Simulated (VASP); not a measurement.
# SrCaTe2 (R-3m) in VASP: single point with LDA

Aim: the single point of SrCaTe2 with LDA.

All numbers are computed with VASP 6.6.1; they aren't measurements. Logs are shortened: lines on timing, memory, paths and dates and some standing lists are left out, and cuts for length are marked.

**1. The cell of the first run**

Symmetry: R-3m, No. 166, trigonal system. Conventional cell: a = 4.626 Å, b = 4.626 Å, c = 22.677 Å, α = 90.00°, β = 90.00°, γ = 120.00°. Sr (site symmetry -3m) has 6 Te at 3.33 Å within 4.4 Å. Within 4.2 Å of Ca (site symmetry -3m) lie 6 Te at 3.22 Å. Within 4.2 Å of Te (site symmetry 3m) lie 3 Ca at 3.22 Å and 3 Sr at 3.33 Å.

**2. Single point, LDA**

Contents of INCAR:

```
SYSTEM = SrCaTe2
ALGO     = Normal         ! electronic algorithm
EDIFF    = 1E-6           ! SCF threshold, eV
ENCUT    = 500            ! plane-wave cutoff, eV
GGA_COMPAT= .FALSE.      
ISIF     = 2              ! what is computed and relaxed
ISMEAR   = 0              ! smearing method
LASPH    = .TRUE.         ! aspherical terms in the spheres
LCHARG   = .FALSE.        ! write CHGCAR
LREAL    = .FALSE.        ! projectors in reciprocal space
LWAVE    = .FALSE.        ! write WAVECAR
NBANDS   = 24             ! bands
NELM     = 120            ! most SCF steps
PREC     = Accurate       ! precision mode
SIGMA    = 0.01           ! smearing width, eV
```

Contents of KPOINTS:

```
k-points
0
G
  4 4 4
  0 0 0
```

Contents of POSCAR:

```
SrCaTe2
1.0
    2.3129611577      1.3353887470      7.5589774657
   -2.3129611577      1.3353887470      7.5589774657
    0.0000000000     -2.6707774941      7.5589774657
Sr Ca Te
1 1 2
Direct
    1.0000000000      0.0000000000      0.0000000000
    0.5000000000      0.5000000000      0.5000000000
    0.2457458688      0.2457458688      0.2457458688
    0.7542541312      0.7542541312      0.7542541312
```

Potentials or basis: VASP PAW LDA potentials, release 64 (Sr_sv, Ca_sv, Te).

Launch:

```console
cat potpaw_LDA.64/Sr_sv/POTCAR potpaw_LDA.64/Ca_sv/POTCAR potpaw_LDA.64/Te/POTCAR > POTCAR
mpirun -np 1 vasp_std > vasp.out
```

OUTCAR:

```text
SYSTEM = SrCaTe2
   EDIFF = 1E-6
   ENCUT = 500
   ISIF = 2
   ISMEAR = 0
   LASPH = .TRUE.
   LREAL = .FALSE.
   NELM = 120
   PREC = Accurate

 ion  position               nearest neighbor table
   1  0.000  0.000  0.000-   4 3.33   4 3.33   3 3.33   3 3.33   4 3.33   3 3.33
   2  0.500  0.500  0.500-   3 3.22   3 3.22   4 3.22   4 3.22   3 3.22   4 3.22
   3  0.246  0.246  0.246-   2 3.22   2 3.22   2 3.22   1 3.33   1 3.33   1 3.33
   4  0.754  0.754  0.754-   2 3.22   2 3.22   2 3.22   1 3.33   1 3.33   1 3.33

  LATTYP: Found a trigonal (rhomboedric) cell.
 ALAT       =     8.0169316293
 COS(alpha) =     0.8335245049

  Lattice vectors:

 A1 = (   2.3129611577,   1.3353887470,   7.5589774657)
 A2 = (  -2.3129611577,   1.3353887470,   7.5589774657)
 A3 = (   0.0000000000,  -2.6707774941,   7.5589774657)

Analysis of symmetry for initial positions (statically):
=====================================================================
 Subroutine PRICEL returns:
 Original cell was already a primitive cell.

 Routine SETGRP: Setting up the symmetry group for a
 trigonal (rhombohedral) supercell.

 Subroutine GETGRP returns: Found 12 space group operations
 (whereof 12 operations were pure point group operations)
 out of a pool of 12 trial point group operations.

The static configuration has the point symmetry D_3d.

Analysis of symmetry for dynamics (positions and initial velocities):
=====================================================================
 Subroutine PRICEL returns:
 Original cell was already a primitive cell.

 Routine SETGRP: Setting up the symmetry group for a
 trigonal (rhombohedral) supercell.

 Subroutine GETGRP returns: Found 12 space group operations
 (whereof 12 operations were pure point group operations)
 out of a pool of 12 trial point group operations.

The dynamic configuration has the point symmetry D_3d.

 Subroutine INISYM returns: Found 12 space group operations
 (whereof 12 operations are pure point group operations),
 and found     1 'primitive' translations

----------------------------------------------------------------------------------------

                                     Primitive cell

  volume of cell :     140.0846

  direct lattice vectors                    reciprocal lattice vectors
     2.312961158  1.335388747  7.558977466     0.216173107  0.124807602  0.044097675
    -2.312961158  1.335388747  7.558977466    -0.216173107  0.124807602  0.044097675
     0.000000000 -2.670777494  7.558977466     0.000000000 -0.249615203  0.044097675

  length of vectors
     8.016931629  8.016931629  8.016931629     0.253480482  0.253480482  0.253480482

  position of ions in fractional coordinates (direct lattice)
     0.000000000  0.000000000  0.000000000
     0.500000000  0.500000000  0.500000000
     0.245745869  0.245745869  0.245745869
     0.754254131  0.754254131  0.754254131

  ion indices of the primitive-cell ions
   primitive index   ion index
                 1           1
                 2           2
                 3           3
                 4           4

----------------------------------------------------------------------------------------

 KPOINTS: k-points

Automatic generation of k-mesh.
 Grid dimensions read from file:
 generate k-points for:    4    4    4

 Generating k-lattice:

  Cartesian coordinates                     Fractional coordinates (reciprocal lattice)
     0.054043277  0.031201900  0.011024419     0.250000000  0.000000000  0.000000000
    -0.054043277  0.031201900  0.011024419     0.000000000  0.250000000  0.000000000
     0.000000000 -0.062403801  0.011024419     0.000000000  0.000000000  0.250000000

  Length of vectors
     0.063370120  0.063370120  0.063370120

  Shift w.r.t. Gamma in fractional coordinates (k-lattice)
     0.000000000  0.000000000  0.000000000

 Subroutine IBZKPT returns following result:
 ===========================================

 Found     13 irreducible k-points:

 Following reciprocal coordinates:
            Coordinates               Weight
  0.000000  0.000000  0.000000      1.000000
  0.250000  0.000000  0.000000      6.000000
  0.500000  0.000000  0.000000      3.000000
  0.250000  0.250000  0.000000      6.000000
  0.500000  0.250000  0.000000     12.000000
 -0.250000  0.250000  0.000000      6.000000
  0.500000  0.500000  0.000000      3.000000
  0.250000  0.250000  0.250000      2.000000
  0.500000  0.250000  0.250000      6.000000
 -0.250000  0.250000  0.250000      6.000000
  0.500000  0.500000  0.250000      6.000000
 -0.250000  0.500000  0.250000      6.000000
  0.500000  0.500000  0.500000      1.000000
   k-points           NKPTS =     13   k-points in BZ     NKDIM =     13   number of bands    NBANDS=     24
   number of dos      NEDOS =    301   number of ions     NIONS =      4
   total plane-waves  NPLWV = 216000
   dimension x,y,z NGX =    60 NGY =   60 NGZ =   60
   dimension x,y,z NGXF=   120 NGYF=  120 NGZF=  120
   ions per type =               1   1   2
   NGX,Y,Z   is equivalent  to a cutoff of  12.44, 12.44, 12.44 a.u.
   NGXF,Y,Z  is equivalent  to a cutoff of  24.88, 24.88, 24.88 a.u.
 SYSTEM =  SrCaTe2
   PREC   = accura    normal or accurate (medium, high low for compatibility)
   ISTART =      0    job   : 0-new  1-cont  2-samecut
   ICHARG =      2    charge: 1-file 2-atom 10-const
   ISPIN  =      1    spin polarized calculation?
   LNONCOLLINEAR =      F non collinear calculations
   LSORBIT =      F    spin-orbit coupling
   LASPH  =      T    aspherical Exc in radial PAW
   ENCUT  =  500.0 eV  36.75 Ry    6.06 a.u.  14.62 14.62 14.62*2*pi/ulx,y,z
   NELM   =    120;   NELMIN=  2; NELMDL= -5     # of ELM steps
   EDIFF  = 0.1E-05   stopping-criterion for ELM
   LREAL  =      F    real-space projection
   EDIFFG = 0.1E-04   stopping-criterion for IOM
   NSW    =      0    number of steps for IOM
   IBRION =     -1    ionic relax: 0-MD 1-quasi-New 2-CG
   NFREE  =      0    steps in history (QN), initial steepest desc. (CG)
   ISIF   =      2    stress and relaxation
   ISYM   =      2    0-nonsym 1-usesym 2-fastsym
   POTIM  = 0.5000    time-step for ionic-motion
   TEBEG  =    0.0;   TEEND  =   0.0 temperature during run
   PSTRESS=    0.0 pullay stress
   NELECT =      32.0000    total number of electrons
   NUPDOWN=      -1.0000    fix difference up-down
   EMIN   =  10.00;   EMAX   =-10.00  energy-range for DOS
   EFERMI =   0.00;   METHOD = LEGACY
   ISMEAR =     0;   SIGMA  =   0.01  broadening in eV -4-tet -1-fermi 0-gaus
   EFERMI_NEDOS =   21; number of points for ismear=-14 and -15
   IALGO  =     38    algorithm
   IMIX   =      4    mixing-type and parameters
     AMIX     =   0.40;   BMIX     =  1.00
     AMIX_MAG =   1.60;   BMIX_MAG =  1.00
  volume/ion in A,a.u.               =      35.02       236.33
  Fermi-wavevector in a.u.,A,eV,Ry     =   1.000756  1.891154 13.626396  1.001512
  Thomas-Fermi vector in A             =   2.133133
   LORBIT       =      0    0 simple, 1 ext, 2 COOP (PROOUT), +10 PAW based schemes
   GGA     = CA    functional components
   LHFCALC =     F    Hartree Fock is set to
   AEXX    =    0.0000 exact exchange contribution
   IVDW    =     0    specifies the selected vdW correction
   LEPSILON=     F    determine dielectric tensor
   LRPA    =     F    only Hartree local field effects (RPA)
 non-spin polarized calculation
 Gauss-broadening in eV      SIGMA  =   0.01
  energy-cutoff  :      500.00
  volume of cell :      140.08
 maximum number of plane-waves:      3598
 NGX is ok and might be reduce to    60
   NGX = 29   NGY = 29   NGZ = 29

 number of electron      31.9999998 magnetization

 Free energy of the ion-electron system (eV)
  ---------------------------------------------------
  ext. energy  EPLUGINS =         0.00000000
  ---------------------------------------------------
  free energy    TOTEN  =       -18.55267542 eV

  energy without entropy =      -18.55267542  energy(sigma->0) =      -18.55267542

 E-fermi :   3.1001     XC(G=0):  -8.8962

 val. band max:        3.0141033642   @ k =   0.0000   0.0000   0.0000
 cond. band min:       4.5140604040   @ k =   0.5000   0.5000   0.0000
 fundamental gap:      1.4999570397
 Fermi energy:         3.1001337938

 k-point     1 :       0.0000    0.0000    0.0000
  band No.  band energies     occupation
      1     -37.0772      2.00000
      2     -31.6058      2.00000
      3     -18.3914      2.00000
      4     -18.3672      2.00000
      5     -18.3672      2.00000
      6     -13.7682      2.00000
[... 16 lines left out ...]
     23       6.6395      0.00000
     24       7.6311      0.00000

 k-point     2 :       0.2500    0.0000    0.0000
  band No.  band energies     occupation
      1     -37.0767      2.00000
      2     -31.6038      2.00000
      3     -18.3880      2.00000
      4     -18.3806      2.00000
      5     -18.3700      2.00000
      6     -13.7559      2.00000
[... 16 lines left out ...]
     23       7.2383      0.00000
     24       7.7497      0.00000

 k-point     3 :       0.5000    0.0000    0.0000
  band No.  band energies     occupation
      1     -37.0761      2.00000
      2     -31.6019      2.00000
      3     -18.3943      2.00000
      4     -18.3841      2.00000
      5     -18.3729      2.00000
      6     -13.8056      2.00000
[... 16 lines left out ...]
     23       8.0635      0.00000
     24       8.2271      0.00000
[... 217 lines left out ...]
 k-point    12 :      -0.2500    0.5000    0.2500
  band No.  band energies     occupation
      1     -37.0761      2.00000
      2     -31.6019      2.00000
      3     -18.3888      2.00000
      4     -18.3846      2.00000
      5     -18.3781      2.00000
      6     -13.7837      2.00000
[... 16 lines left out ...]
     23       7.9883      0.00000
     24       8.1559      0.00000

 k-point    13 :       0.5000    0.5000    0.5000
  band No.  band energies     occupation
      1     -37.0772      2.00000
      2     -31.6058      2.00000
      3     -18.3913      2.00000
      4     -18.3672      2.00000
      5     -18.3672      2.00000
      6     -13.7697      2.00000
[... 16 lines left out ...]
     23       7.7412      0.00000
     24       7.7482      0.00000

------------------------ aborting loop because EDIFF is reached ----------------------------------------

  FORCE on cell =-STRESS in cart. coord.  units (eV):
  Direction    XX          YY          ZZ          XY          YZ          ZX
  --------------------------------------------------------------------------------------
  -------------------------------------------------------------------------------------
  Total       -2.3090461     -2.3090461     -2.4415326      0.0000000      0.0000000      0.0000000
  in kB      -26.4090532    -26.4090532    -27.9243291      0.0000000      0.0000000      0.0000000
  external PRESSURE =     -26.9141452 kB  Pullay stress =       0.0000000 kB

 VOLUME and BASIS-vectors are now :
 -----------------------------------------------------------------------------
  energy-cutoff  :      500.00
  volume of cell :      140.08
      direct lattice vectors                 reciprocal lattice vectors
     2.312961158  1.335388747  7.558977466     0.216173107  0.124807602  0.044097675
    -2.312961158  1.335388747  7.558977466    -0.216173107  0.124807602  0.044097675
     0.000000000 -2.670777494  7.558977466     0.000000000 -0.249615203  0.044097675

 POSITION                                       TOTAL-FORCE (eV/Angst)
 -----------------------------------------------------------------------------------
      0.00000      0.00000      0.00000         0.000000      0.000000     -0.000000
      0.00000     -0.00000     11.33847         0.000000      0.000000     -0.000000
      0.00000     -0.00000      5.57276         0.000000      0.000000     -0.011432
      0.00000     -0.00000     17.10417         0.000000     -0.000000      0.011432
 -----------------------------------------------------------------------------------
    total drift:                                0.000000      0.000000      0.000000

  FREE ENERGIE OF THE ION-ELECTRON SYSTEM (eV)
  ---------------------------------------------------
  free  energy   TOTEN  =       -18.5526754199 eV

  energy  without entropy=      -18.5526754199  energy(sigma->0) =      -18.55267542
```

Run time: 2.1 min. Hardware: 1 thread of Intel Xeon (Emerald Rapids), shared host; peak memory 0.39 GiB.

What came out:

```
Free energy            : -18.5527 eV
Pressure               : -2.7 GPa
Largest force          : 0.011 eV/Å
Band gap on the k mesh : 1.50 eV (least direct gap 2.40 eV)
```

Forces on the atoms (eV/Å):
```
Sr   0.000  0.000  0.000
Ca   0.000  0.000  0.000
Te   0.000  0.000 -0.011
Te   0.000  0.000  0.011
```

Stress tensor (GPa, compression positive):
```
-2.64  0.00  0.00
 0.00 -2.64  0.00
 0.00  0.00 -2.79
```

Caveat: spin-orbit coupling is left out, which moves the levels of the heavy elements. A k mesh can miss the band edges.
